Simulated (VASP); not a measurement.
VASP ran on this input.

File KPOINTS:
```
Automatic mesh
0
Gamma
7 7 7
0 0 0
```

### INCAR
```
SYSTEM = CsF
PREC = Accurate
ENCUT = 520
EDIFF = 1E-6
NELM = 100
ALGO = Normal
LREAL = .FALSE.
LASPH = .TRUE.
ISMEAR = 0
SIGMA = 0.05
LMAXMIX = 4
LWAVE = .FALSE.
LCHARG = .FALSE.
IBRION = 2
ISIF = 3
NSW = 60
EDIFFG = -0.01
```

### POSCAR
```
CsF
1
    0.0000000000     3.0050000000     3.0050000000
    3.0050000000     0.0000000000     3.0050000000
    3.0050000000     3.0050000000     0.0000000000
Cs F
1 1
Direct
  0.0000000000   0.0000000000   0.0000000000
  0.5000000000   0.5000000000   0.5000000000
```

POTCAR, in this order: Cs_sv F (LDA.64 set). Program: vasp_std.

Question: Translate this LDA calculation to the unnamed code.

Answer: One equivalent input (not run):
Unnamed-code input:
```yaml
crystal:
  lattice:
    - [0.0000000, 3.0050000, 3.0050000]
    - [3.0050000, 0.0000000, 3.0050000]
    - [3.0050000, 3.0050000, 0.0000000]
  atoms:
    - { symbol: Cs, position: [0.0000000, 0.0000000, 0.0000000] }
    - { symbol: F, position: [0.5000000, 0.5000000, 0.5000000] }
kpoints:
  mp_grid: { grid: [7, 7, 7] }
hamiltonian:
  xc: lda
  pseudopotentials: { kind: paw }
scf:
  occupations: { method: gaussian, width: 0.05 }
  max_iter: 100
relax:
  max_steps: 60
  f_tol: 0.01
  cell: {}
output: { forces: true, stress: true, eigenvalues: true }
```
What does not carry over: each code has its own PAW files, so the cut-off isn't converted (ENCUT is set for VASP's; basis.ecutwfc is left out, and the unnamed code then takes the one that its files recommend); the unnamed code stops its SCF on the density residual and VASP on the energy change (EDIFF); the unnamed code's lda is the Perdew-Wang form, while the LDA potentials of VASP carry Perdew-Zunger's.

The compound is CsF in the rock salt structure. This run relaxes it. Symmetry was kept, so distortions that lower it aren't found.
